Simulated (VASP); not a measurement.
Level of theory: PBE GGA, VASP's PBE PAW potentials (set 64) (plane waves; VASP).

VASP ran on this input.

INCAR:
```
EDIFF=1E-5   # SCF stop (eV)
NSW=50   # most ionic steps
PREC=Normal
DIPOL=0.5 0.5 0.5
NELMIN=4
LDIPOL=T
ISIF=2   # forces and stress, cell fixed
IDIPOL=3
ENCUT=400
ISMEAR=1
EDIFFG=-0.03   # ionic stop
LASPH=T
LREAL=F
LCHARG=F
LMAXMIX=4
LWAVE=T
ALGO=Normal
SYSTEM=Mo(100) slab
IBRION=2   # conjugate gradients
NELM=100   # most electronic steps
SIGMA=0.1   # width (eV)
GGA=PE   # PBE
```

File POSCAR:
```
Mo(100) slab
1.0
  3.1640240712   0.0000000000   0.0000000000
  0.0000000000   3.1640240712   0.0000000000
  0.0000000000   0.0000000000  24.5588535049
Mo
6
Cartesian
  1.5820120356   0.0000000000   8.3243953075
  0.0000000000   1.5820120356   9.9064029737
  1.5820120356   0.0000000000  11.4884106399
  0.0000000000   1.5820120356  13.0704428650
  1.5820120356   0.0000000000  14.6524505312
  0.0000000000   1.5820120356  16.2344581974
```

File KPOINTS:
```
Automatic mesh
0
gamma
 9 9 1
```

POTCAR, in this order: Mo_sv (PBE.64 set). Program: vasp_std.

The resulting files:

### OUTCAR
```
 ion  position               nearest neighbor table
   1  0.500  0.000  0.339-   2 2.74   2 2.74   2 2.74   2 2.74   3 3.16
   2  0.000  0.500  0.403-   1 2.74   3 2.74   1 2.74   3 2.74   1 2.74   3 2.74   1 2.74   3 2.74
                             4 3.16
   3  0.500  0.000  0.468-   2 2.74   2 2.74   2 2.74   2 2.74   4 2.74   4 2.74   4 2.74   4 2.74
                             1 3.16   5 3.16
   4  0.000  0.500  0.532-   5 2.74   5 2.74   5 2.74   5 2.74   3 2.74   3 2.74   3 2.74   3 2.74
                             6 3.16   2 3.16
   5  0.500  0.000  0.597-   4 2.74   6 2.74   4 2.74   6 2.74   4 2.74   6 2.74   4 2.74   6 2.74
                             3 3.16
   6  0.000  0.500  0.661-   5 2.74   5 2.74   5 2.74   5 2.74   4 3.16
  LATTYP: Found a simple tetragonal cell.
 ALAT       =     3.1640240712
 C/A-ratio  =     7.7619047619
 Subroutine PRICEL returns:
 Original cell was already a primitive cell.
 Subroutine GETGRP returns: Found 16 space group operations
The static configuration has the point symmetry D_2d.
 The point group associated with its full space group is D_4h.
The dynamic configuration has the point symmetry D_2d.
 Subroutine INISYM returns: Found 16 space group operations
 Subroutine IBZKPT returns following result:
 Found     15 irreducible k-points:

 Following reciprocal coordinates:
            Coordinates               Weight
  0.000000  0.000000  0.000000      1.000000
  0.111111  0.000000  0.000000      4.000000
  0.222222  0.000000  0.000000      4.000000
  0.333333  0.000000  0.000000      4.000000
  0.444444  0.000000  0.000000      4.000000
  0.111111  0.111111  0.000000      4.000000
  0.222222  0.111111  0.000000      8.000000
  0.333333  0.111111  0.000000      8.000000
  0.444444  0.111111  0.000000      8.000000
  0.222222  0.222222  0.000000      4.000000
  0.333333  0.222222  0.000000      8.000000
  0.444444  0.222222  0.000000      8.000000
  0.333333  0.333333  0.000000      4.000000
  0.444444  0.333333  0.000000      8.000000
  0.444444  0.444444  0.000000      4.000000
   k-points           NKPTS =     15   k-points in BZ     NKDIM =     15   number of bands    NBANDS=     50
   number of dos      NEDOS =    301   number of ions     NIONS =      6
   total plane-waves  NPLWV =  30720
   dimension x,y,z NGX =    16 NGY =   16 NGZ =  120
   dimension x,y,z NGXF=    32 NGYF=   32 NGZF=  240
   ions per type =               6
   PREC   = normal    normal or accurate (medium, high low for compatibility)
   ISTART =      0    job   : 0-new  1-cont  2-samecut
   ICHARG =      2    charge: 1-file 2-atom 10-const
   ISPIN  =      1    spin polarized calculation?
   LNONCOLLINEAR =      F non collinear calculations
   LSORBIT =      F    spin-orbit coupling
   INIWAV =      1    electr: 0-lowe 1-rand  2-diag
   ENCUT  =  400.0 eV  29.40 Ry    5.42 a.u.   5.16  5.16 40.05*2*pi/ulx,y,z
   NELM   =    100;   NELMIN=  4; NELMDL= -5     # of ELM steps
   EDIFF  = 0.1E-04   stopping-criterion for ELM
   LREAL  =      F    real-space projection
   NLSPLINE    = F    spline interpolate recip. space projectors
   LMAXMIX     =    4 max onsite mixed and CHGCAR
   VOSKOWN=      0    Vosko Wilk Nusair interpolation
   EDIFFG = -.3E-01   stopping-criterion for IOM
   NSW    =     50    number of steps for IOM
   NBLOCK =      1;   KBLOCK =     50    inner block; outer block
   IBRION =      2    ionic relax: 0-MD 1-quasi-New 2-CG
   NFREE  =      1    steps in history (QN), initial steepest desc. (CG)
   ISIF   =      2    stress and relaxation
   ISYM   =      2    0-nonsym 1-usesym 2-fastsym
   TEIN   =    0.0    initial temperature
   TEBEG  =    0.0;   TEEND  =   0.0 temperature during run
   SMASS  =  -3.00    Nose mass-parameter (am)
   PSTRESS=    0.0 pullay stress
   NELECT =      84.0000    total number of electrons
   EFERMI =   0.00;   METHOD = LEGACY
   ISMEAR =     1;   SIGMA  =   0.10  broadening in eV -4-tet -1-fermi 0-gaus
...
```

OSZICAR:
```
...
DAV:   4    -0.616262224395E+02    0.14249E-02   -0.40710E-02  1826   0.115E+00    0.349E-01
DAV:   5    -0.616247634475E+02    0.14590E-02   -0.10925E-02  2036   0.602E-01    0.120E-01
DAV:   6    -0.616246154123E+02    0.14804E-03   -0.23529E-03  1922   0.319E-01    0.636E-02
DAV:   7    -0.616245467840E+02    0.68628E-04   -0.35782E-04  1962   0.145E-01    0.148E-02
DAV:   8    -0.616245504431E+02   -0.36591E-05   -0.24382E-05  1286   0.325E-02
   3 F= -.61624550E+02 E0= -.61624905E+02  d E =-.303571E+00
       N       E                     dE             d eps       ncg     rms          rms(c)
DAV:   1    -0.616242951070E+02    0.25168E-03   -0.12956E-01  1512   0.250E+00    0.853E-02
DAV:   2    -0.616247040395E+02   -0.40893E-03   -0.41865E-03  1692   0.391E-01    0.430E-02
DAV:   3    -0.616247638274E+02   -0.59788E-04   -0.51538E-04  1926   0.116E-01    0.528E-02
DAV:   4    -0.616247128040E+02    0.51023E-04   -0.44681E-04  1558   0.118E-01    0.271E-02
DAV:   5    -0.616247092935E+02    0.35105E-05   -0.55685E-05  1468   0.463E-02
   4 F= -.61624709E+02 E0= -.61624902E+02  d E =-.303730E+00
       N       E                     dE             d eps       ncg     rms          rms(c)
DAV:   1    -0.615968524152E+02    0.27860E-01   -0.18045E+01  1500   0.288E+01    0.814E-01
DAV:   2    -0.616525594136E+02   -0.55707E-01   -0.57706E-01  1656   0.449E+00    0.330E-01
DAV:   3    -0.616541650676E+02   -0.16057E-02   -0.20491E-02  2054   0.676E-01    0.262E-01
DAV:   4    -0.616550172000E+02   -0.85213E-03   -0.17644E-02  1930   0.720E-01    0.265E-01
DAV:   5    -0.616539794125E+02    0.10378E-02   -0.55067E-03  1962   0.440E-01    0.639E-02
DAV:   6    -0.616540306020E+02   -0.51190E-04   -0.72277E-04  1990   0.166E-01    0.516E-02
DAV:   7    -0.616539886598E+02    0.41942E-04   -0.18706E-04  1690   0.946E-02    0.205E-02
DAV:   8    -0.616539886401E+02    0.19683E-07   -0.10387E-05  1072   0.202E-02
   5 F= -.61653989E+02 E0= -.61655064E+02  d E =-.292793E-01
       N       E                     dE             d eps       ncg     rms          rms(c)
DAV:   1    -0.616512375674E+02    0.27511E-02   -0.15072E+00  1500   0.832E+00    0.229E-01
DAV:   2    -0.616556894463E+02   -0.44519E-02   -0.46023E-02  1664   0.129E+00    0.105E-01
DAV:   3    -0.616559950540E+02   -0.30561E-03   -0.31651E-03  2036   0.299E-01    0.110E-01
DAV:   4    -0.616557840353E+02    0.21102E-03   -0.20919E-03  1962   0.257E-01    0.632E-02
DAV:   5    -0.616558196128E+02   -0.35577E-04   -0.39281E-04  1864   0.116E-01    0.437E-02
DAV:   6    -0.616558002939E+02    0.19319E-04   -0.12125E-04  1592   0.765E-02    0.154E-02
DAV:   7    -0.616557986649E+02    0.16290E-05   -0.14201E-05  1178   0.259E-02
   6 F= -.61655799E+02 E0= -.61656684E+02  d E =-.310894E-01
       N       E                     dE             d eps       ncg     rms          rms(c)
DAV:   1    -0.616519139463E+02    0.38863E-02   -0.41007E+00  1500   0.138E+01    0.388E-01
DAV:   2    -0.616652891181E+02   -0.13375E-01   -0.13166E-01  1648   0.236E+00    0.341E-01
DAV:   3    -0.616642773416E+02    0.10118E-02   -0.30534E-02  2008   0.109E+00    0.249E-01
DAV:   4    -0.616629293624E+02    0.13480E-02   -0.90230E-03  1968   0.509E-01    0.921E-02
DAV:   5    -0.616630421360E+02   -0.11277E-03   -0.88848E-04  1904   0.195E-01    0.497E-02
DAV:   6    -0.616630150233E+02    0.27113E-04   -0.13203E-04  1840   0.820E-02    0.213E-02
DAV:   7    -0.616630200885E+02   -0.50652E-05   -0.33978E-05  1334   0.411E-02
   7 F= -.61663020E+02 E0= -.61663695E+02  d E =-.722142E-02
       N       E                     dE             d eps       ncg     rms          rms(c)
DAV:   1    -0.616268637463E+02    0.36151E-01   -0.14096E+01  1500   0.255E+01    0.737E-01
DAV:   2    -0.616750743796E+02   -0.48211E-01   -0.46471E-01  1680   0.441E+00    0.664E-01
DAV:   3    -0.616710850146E+02    0.39894E-02   -0.11310E-01  1990   0.215E+00    0.485E-01
DAV:   4    -0.616656923826E+02    0.53926E-02   -0.32927E-02  1950   0.941E-01    0.175E-01
DAV:   5    -0.616662250844E+02   -0.53270E-03   -0.42700E-03  1924   0.416E-01    0.135E-01
DAV:   6    -0.616659922986E+02    0.23279E-03   -0.10090E-03  1948   0.224E-01    0.456E-02
DAV:   7    -0.616660084907E+02   -0.16192E-04   -0.17521E-04  1972   0.789E-02    0.183E-02
DAV:   8    -0.616660094409E+02   -0.95017E-06   -0.92760E-06  1044   0.195E-02
   8 F= -.61666009E+02 E0= -.61666169E+02  d E =-.102108E-01
       N       E                     dE             d eps       ncg     rms          rms(c)
DAV:   1    -0.616637046576E+02    0.23038E-02   -0.10549E+00  1500   0.699E+00    0.199E-01
DAV:   2    -0.616671416166E+02   -0.34370E-02   -0.33645E-02  1656   0.120E+00    0.182E-01
DAV:   3    -0.616668526470E+02    0.28897E-03   -0.79632E-03  1992   0.534E-01    0.127E-01
DAV:   4    -0.616665144176E+02    0.33823E-03   -0.23737E-03  1992   0.278E-01    0.502E-02
DAV:   5    -0.616665477820E+02   -0.33364E-04   -0.24805E-04  1968   0.110E-01    0.226E-02
DAV:   6    -0.616665463329E+02    0.14491E-05   -0.70748E-05  1580   0.587E-02
   9 F= -.61666546E+02 E0= -.61666857E+02  d E =-.107477E-01
       N       E                     dE             d eps       ncg     rms          rms(c)
DAV:   1    -0.616506296484E+02    0.15918E-01   -0.62895E+00  1500   0.171E+01    0.488E-01
DAV:   2    -0.616701658599E+02   -0.19536E-01   -0.19993E-01  1512   0.276E+00    0.335E-01
DAV:   3    -0.616718115660E+02   -0.16457E-02   -0.27348E-02  2022   0.102E+00    0.337E-01
DAV:   4    -0.616696262908E+02    0.21853E-02   -0.17338E-02  1908   0.680E-01    0.161E-01
DAV:   5    -0.616695336949E+02    0.92596E-04   -0.21923E-03  1966   0.331E-01    0.491E-02
DAV:   6    -0.616695121380E+02    0.21557E-04   -0.46512E-04  2002   0.151E-01    0.406E-02
DAV:   7    -0.616694944606E+02    0.17677E-04   -0.96089E-05  1528   0.670E-02    0.898E-03
DAV:   8    -0.616694944470E+02    0.13601E-07   -0.53725E-06   908   0.159E-02
  10 F= -.61669494E+02 E0= -.61670167E+02  d E =-.294811E-02
       N       E                     dE             d eps       ncg     rms          rms(c)
DAV:   1    -0.616691174377E+02    0.37702E-03   -0.17186E-01  1504   0.283E+00    0.796E-02
DAV:   2    -0.616696255243E+02   -0.50809E-03   -0.52720E-03  1524   0.448E-01    0.512E-02
DAV:   3    -0.616696745310E+02   -0.49007E-04   -0.62631E-04  2032   0.145E-01    0.538E-02
DAV:   4    -0.616696228233E+02    0.51708E-04   -0.43849E-04  1552   0.112E-01    0.275E-02
DAV:   5    -0.616696212445E+02    0.15788E-05   -0.54664E-05  1438   0.524E-02
  11 F= -.61669621E+02 E0= -.61670239E+02  d E =-.307491E-02
       N       E                     dE             d eps       ncg     rms          rms(c)
DAV:   1    -0.616696024707E+02    0.20353E-04   -0.49644E-03  1516   0.484E-01    0.135E-02
DAV:   2    -0.616696175289E+02   -0.15058E-04   -0.15419E-04  1520   0.762E-02    0.883E-03
DAV:   3    -0.616696190017E+02   -0.14728E-05   -0.17288E-05  1216   0.266E-02    0.845E-03
DAV:   4    -0.616696173793E+02    0.16224E-05   -0.98215E-06  1042   0.197E-02
  12 F= -.61669617E+02 E0= -.61670244E+02  d E =-.307105E-02
       N       E                     dE             d eps       ncg     rms          rms(c)
DAV:   1    -0.616688424162E+02    0.77659E-03   -0.31174E-01  1504   0.386E+00    0.990E-02
DAV:   2    -0.616697720028E+02   -0.92959E-03   -0.96898E-03  1660   0.596E-01    0.508E-02
DAV:   3    -0.616698170506E+02   -0.45048E-04   -0.46302E-04  2060   0.111E-01    0.418E-02
DAV:   4    -0.616698191116E+02   -0.20610E-05   -0.40736E-04  1612   0.115E-01    0.371E-02
DAV:   5    -0.616698120719E+02    0.70397E-05   -0.14367E-04  1506   0.677E-02    0.207E-02
DAV:   6    -0.616698080123E+02    0.40596E-05   -0.36107E-05  1466   0.399E-02
  13 F= -.61669808E+02 E0= -.61670388E+02  d E =-.190633E-03
```

File OUTCAR:
```
------------------------ aborting loop because EDIFF is reached ----------------------------------------
  FORCE on cell =-STRESS in cart. coord.  units (eV):
  Direction    XX          YY          ZZ          XY          YZ          ZX
  --------------------------------------------------------------------------------------
  Total       -3.9173918     -3.9173918     -0.5885323      0.0000000      0.0000000      0.0000000
  in kB      -25.5281857    -25.5281857     -3.8352462      0.0000000      0.0000000      0.0000000
  external PRESSURE =     -18.2972059 kB  Pullay stress =       0.0000000 kB
  volume of cell :      245.86
      direct lattice vectors                 reciprocal lattice vectors
     3.164024071  0.000000000  0.000000000     0.316053221  0.000000000  0.000000000
     0.000000000  3.164024071  0.000000000     0.000000000  0.316053221  0.000000000
     0.000000000  0.000000000 24.558853505     0.000000000  0.000000000  0.040718513
 POSITION                                       TOTAL-FORCE (eV/Angst)
 -----------------------------------------------------------------------------------
      1.58201      0.00000      8.48494         0.000000      0.000000     -0.017414
      0.00000      1.58201      9.85827         0.000000      0.000000      0.012109
      1.58201      3.16402     11.52931        -0.000000     -0.000000     -0.011910
      0.00000      1.58201     13.02954        -0.000000      0.000000      0.011910
      1.58201      0.00000     14.70058        -0.000000      0.000000     -0.012109
      0.00000      1.58201     16.07391        -0.000000      0.000000      0.017414
 -----------------------------------------------------------------------------------
    total drift:                                0.000000      0.000000      0.000000
  FREE ENERGIE OF THE ION-ELECTRON SYSTEM (eV)
  ---------------------------------------------------
  free  energy   TOTEN  =       -61.6698080123 eV

  energy  without entropy=      -61.6715476120  energy(sigma->0) =      -61.67038788

 reached required accuracy - stopping structural energy minimisation
```
(Selected blocks of OUTCAR.)

**CONTCAR**
```
Mo(100) slab
   1.00000000000000
     3.1640240712000001    0.0000000000000000    0.0000000000000000
     0.0000000000000000    3.1640240712000001    0.0000000000000000
     0.0000000000000000    0.0000000000000000   24.5588535049000001
  Mo
     6
Direct
     0.5000000000000000    0.0000000000000000    0.3454941623820337
     0.0000000000000000    0.5000000000000000    0.4014141355013687
     0.5000000000000000    1.0000000000000000    0.4694563907795135
     0.0000000000000000    0.5000000000000000    0.5305436092204868
     0.5000000000000000    0.0000000000000000    0.5985858644986312
     0.0000000000000000    0.5000000000000000    0.6545058376179660
```

The cell is a thin slab with vacuum, built from Mo (bcc): (100) face.
